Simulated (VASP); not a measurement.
# Cr in VASP: single point with PBEsol

Aim: the single point of Cr with PBEsol.

Program: VASP 6.6.1. These are calculated values, not measurements. Logs are shortened: lines on timing, memory, paths and dates and some standing lists are left out, and cuts for length are marked.

## Step 1: The structure

The cell holds a slab with vacuum, 1 atom: a = 2.432 Å, b = 2.432 Å, c = 14.000 Å, α = 90.00°, β = 90.00°, γ = 120.00°.

The cell was built by a generator and needn't be a form met in nature.

## Step 2: Single point, PBEsol, collinear spin, typed start

Contents of INCAR:

```
SYSTEM = Cr
PREC     = Accurate       ! precision mode
ENCUT    = 520            ! plane-wave cutoff, eV
EDIFF    = 1E-6           ! SCF threshold, eV
ISMEAR   = -1             ! smearing method
SIGMA    = 0.1            ! smearing width, eV
LREAL    = .FALSE.        ! projectors in reciprocal space
LASPH    = .TRUE.         ! aspherical terms in the spheres
NELM     = 150            ! most SCF steps
ALGO     = Normal         ! electronic algorithm
ISIF     = 2              ! what is computed and relaxed
LWAVE    = .FALSE.        ! write WAVECAR
LCHARG   = .FALSE.        ! write CHGCAR
ISPIN    = 2              ! spin polarisation
MAGMOM   = 0.9            ! initial moments
LORBIT   = 11             ! projections on sites
NUPDOWN  = 0.9            ! fixed moment
LMAXMIX  = 4              ! l up to which the mixer works
GGA      = PS             ! functional
NBANDS   = 16             ! bands
```

Contents of KPOINTS:

```
Automatic mesh
0
G
  13 13 1
  0 0 0
```

Contents of POSCAR:

```
Cr
1.0
    2.4320000000      0.0000000000      0.0000000000
   -1.2160000000      2.1061740000      0.0000000000
    0.0000000000      0.0000000000     14.0000000000
Cr
1
Direct
    0.0000000000      0.0000000000      0.5000000000
```

Potentials or basis: VASP PAW PBE potentials, release 64 (Cr_pv).

Command:

```
> cat potpaw_PBE.64/Cr_pv/POTCAR > POTCAR
> mpirun -np 1 vasp_std > vasp.out
```

OUTCAR:

```text
SYSTEM = Cr
   PREC = Accurate
   ENCUT = 520
   EDIFF = 1E-6
   ISMEAR = -1
   LREAL = .FALSE.
   LASPH = .TRUE.
   NELM = 150
   ISIF = 2
   ISPIN = 2
   LORBIT = 11
   NUPDOWN = 0.9
   GGA = PS

 ion  position               nearest neighbor table
   1  0.000  0.000  0.500-

  LATTYP: Found a hexagonal cell.
 ALAT       =     2.4320000000
 C/A-ratio  =     5.7565789474

  Lattice vectors:

 A1 = (   2.4320000000,   0.0000000000,   0.0000000000)
 A2 = (  -1.2160000000,   2.1061740000,   0.0000000000)
 A3 = (   0.0000000000,   0.0000000000,  14.0000000000)

Analysis of symmetry for initial positions (statically):
=====================================================================
 Subroutine PRICEL returns:
 Original cell was already a primitive cell.

 Routine SETGRP: Setting up the symmetry group for a
 hexagonal supercell.

 Subroutine GETGRP returns: Found 24 space group operations
 (whereof 24 operations were pure point group operations)
 out of a pool of 24 trial point group operations.

The static configuration has the point symmetry D_6h.

Analysis of symmetry for dynamics (positions and initial velocities):
=====================================================================
 Subroutine PRICEL returns:
 Original cell was already a primitive cell.

 Routine SETGRP: Setting up the symmetry group for a
 hexagonal supercell.

 Subroutine GETGRP returns: Found 24 space group operations
 (whereof 24 operations were pure point group operations)
 out of a pool of 24 trial point group operations.

The dynamic configuration has the point symmetry D_6h.

Analysis of structural, dynamic, and magnetic symmetry:
=====================================================================
 Subroutine PRICEL returns:
 Original cell was already a primitive cell.

 Routine SETGRP: Setting up the symmetry group for a
 hexagonal supercell.

 Subroutine GETGRP returns: Found 24 space group operations
 (whereof 24 operations were pure point group operations)
 out of a pool of 24 trial point group operations.

The overall configuration has the point symmetry D_6h.

 Subroutine INISYM returns: Found 24 space group operations
 (whereof 24 operations are pure point group operations),
[... 102 lines left out ...]
   NUPDOWN=       0.9000    fix difference up-down
   EMIN   =  10.00;   EMAX   =-10.00  energy-range for DOS
   EFERMI =   0.00;   METHOD = LEGACY
   ISMEAR =    -1;   SIGMA  =   0.10  broadening in eV -4-tet -1-fermi 0-gaus
   EFERMI_NEDOS =   21; number of points for ismear=-14 and -15
   IALGO  =     38    algorithm
   IMIX   =      4    mixing-type and parameters
     AMIX     =   0.40;   BMIX     =  1.00
     AMIX_MAG =   1.60;   BMIX_MAG =  1.00
  volume/ion in A,a.u.               =      71.71       483.93
  Fermi-wavevector in a.u.,A,eV,Ry     =   0.902139  1.704795 11.073158  0.813854
  Thomas-Fermi vector in A             =   2.025306
   LORBIT       =     11    0 simple, 1 ext, 2 COOP (PROOUT), +10 PAW based schemes
   GGA     = PS    functional components
   LHFCALC =     F    Hartree Fock is set to
   AEXX    =    0.0000 exact exchange contribution
   IVDW    =     0    specifies the selected vdW correction
   LEPSILON=     F    determine dielectric tensor
   LRPA    =     F    only Hartree local field effects (RPA)
 spin polarized calculation
  energy-cutoff  :      520.00
  volume of cell :       71.71
 maximum number of plane-waves:      1979
 NGX is ok and might be reduce to    18
   NGX =  9   NGY =  9   NGZ = 53

 number of electron      12.0000011 magnetization       0.9000001

 Free energy of the ion-electron system (eV)
  ---------------------------------------------------
  ext. energy  EPLUGINS =         0.00000000
  ---------------------------------------------------
  free energy    TOTEN  =        -7.70058974 eV

  energy without entropy =       -7.62926411  energy(sigma->0) =       -7.66492692

 E-fermi :  -2.6251     XC(G=0):  -3.6624

 val. band max:       -2.4985058704   @ k =   0.0000   0.0000   0.0000
 cond. band min:      -2.5674426112   @ k =   0.0769   0.0769   0.0000
 fundamental gap:     -0.0689367408
 Fermi energy:        -2.4885828078

 spin component 1

 k-point     1 :       0.0000    0.0000    0.0000
  band No.  band energies     occupation
      1     -45.8477      1.00000
      2     -44.9778      1.00000
      3     -44.9778      1.00000
      4      -7.8986      1.00000
      5      -4.3416      1.00000
      6      -2.9732      0.99220
[... 375 lines left out ...]
      2     -45.6731      1.00000
      3     -45.6061      1.00000
      4      -4.0210      1.00000
      5      -3.8450      1.00000
      6      -3.3818      0.99987
[... 8 lines left out ...]
     15      11.2685      0.00000
     16      11.6353      0.00000
 Fermi energy:        -2.6250753083

 spin component 2

 k-point     1 :       0.0000    0.0000    0.0000
  band No.  band energies     occupation
      1     -45.0290      1.00000
      2     -44.3230      1.00000
      3     -44.3230      1.00000
      4      -7.4345      1.00000
      5      -3.4202      0.99965
      6      -2.3556      0.06326
[... 376 lines left out ...]
      3     -44.8499      1.00000
      4      -3.4699      0.99979
      5      -3.3354      0.99918
      6      -2.8304      0.88623
[... 8 lines left out ...]
     15      11.6205      0.00000
     16      11.7944      0.00000

------------------------ aborting loop because EDIFF is reached ----------------------------------------

  FORCE on cell =-STRESS in cart. coord.  units (eV):
  Direction    XX          YY          ZZ          XY          YZ          ZX
  --------------------------------------------------------------------------------------
  -------------------------------------------------------------------------------------
  Total       -2.0522377     -2.0522381     -0.0052543      0.0000000     -0.0000000      0.0000000
  in kB      -45.8513769    -45.8513864     -0.1173931      0.0000000     -0.0000000      0.0000000
  external PRESSURE =     -30.6067188 kB  Pullay stress =       0.0000000 kB

 VOLUME and BASIS-vectors are now :
 -----------------------------------------------------------------------------
  energy-cutoff  :      520.00
  volume of cell :       71.71
      direct lattice vectors                 reciprocal lattice vectors
     2.432000000  0.000000000  0.000000000     0.411184211  0.237397290  0.000000000
    -1.216000000  2.106174000  0.000000000     0.000000000  0.474794580  0.000000000
     0.000000000  0.000000000 14.000000000     0.000000000  0.000000000  0.071428571

 POSITION                                       TOTAL-FORCE (eV/Angst)
 -----------------------------------------------------------------------------------
      0.00000      0.00000      7.00000         0.000000      0.000000      0.000000
 -----------------------------------------------------------------------------------
    total drift:                               -0.000000      0.000000      0.000000

  FREE ENERGIE OF THE ION-ELECTRON SYSTEM (eV)
  ---------------------------------------------------
  free  energy   TOTEN  =        -7.7005897376 eV

  energy  without entropy=       -7.6292641059  energy(sigma->0) =       -7.66492692

 total charge

# of ion       s       p       d       tot
------------------------------------------
    1        0.431   6.233   4.210  10.873

 magnetization (x)

# of ion       s       p       d       tot
------------------------------------------
    1        0.022   0.047   0.681   0.750
```

OSZICAR:

```text
N       E                     dE             d eps       ncg     rms          rms(c)
DAV:   1     0.662493531076E+02    0.66249E+02   -0.68914E+03  1640   0.590E+02
DAV:   2    -0.730881984351E+01   -0.73558E+02   -0.69617E+02  1552   0.183E+02
DAV:   3    -0.884031894173E+01   -0.15315E+01   -0.15227E+01  1760   0.325E+01
[... 14 lines left out ...]
DAV:  18    -0.770050105091E+01   -0.11211E-03   -0.47590E-06  1408   0.759E-03    0.187E-03
DAV:  19    -0.770055867173E+01   -0.57621E-04   -0.32149E-06  1304   0.431E-03    0.114E-03
DAV:  20    -0.770058362408E+01   -0.24952E-04   -0.90475E-07  1248   0.266E-03    0.509E-04
DAV:  21    -0.770058904958E+01   -0.54255E-05   -0.12071E-07  1120   0.106E-03    0.195E-04
DAV:  22    -0.770058973764E+01   -0.68806E-06   -0.91856E-09  1072   0.291E-04
   1 F= -.77005897E+01 E0= -.76649269E+01  d E =-.713256E-01  mag=     0.9000
```

stdout:

```text
POSCAR found type information on POSCAR Cr
 POSCAR found :  1 types and       1 ions
 scaLAPACK will be used
 -----------------------------------------------------------------------------
|                                                                             |
|                                                                             |
|     You enforced a specific xc type in the INCAR file but a different       |
|     I HOPE YOU KNOW WHAT YOU ARE DOING!                                     |
|                                                                             |
 -----------------------------------------------------------------------------

 LDA part: xc-table for (Slater+PW92), standard interpolation
 POSCAR, INCAR and KPOINTS ok, starting setup
 FFT: planning ... GRIDC
 FFT: planning ... GRID_SOFT
 FFT: planning ... GRID
 WAVECAR not read
 entering main loop
```

Wall time 45 s (1 thread of Intel Xeon Platinum 8488C (Sapphire Rapids), shared host); peak memory 0.21 GiB.

What came out:

```yaml
Free_energy: -7.7006 eV
Net_moment: 0.90 μB per cell
Site_moments: Cr +0.75 μB
Valence_electrons_inside_the_program's_atomic_spheres: Cr 10.87
```

Caveat: the PAW data sets were made with another functional, which shifts forces and pressure a little; the total moment is fixed, so each spin has its own Fermi level.
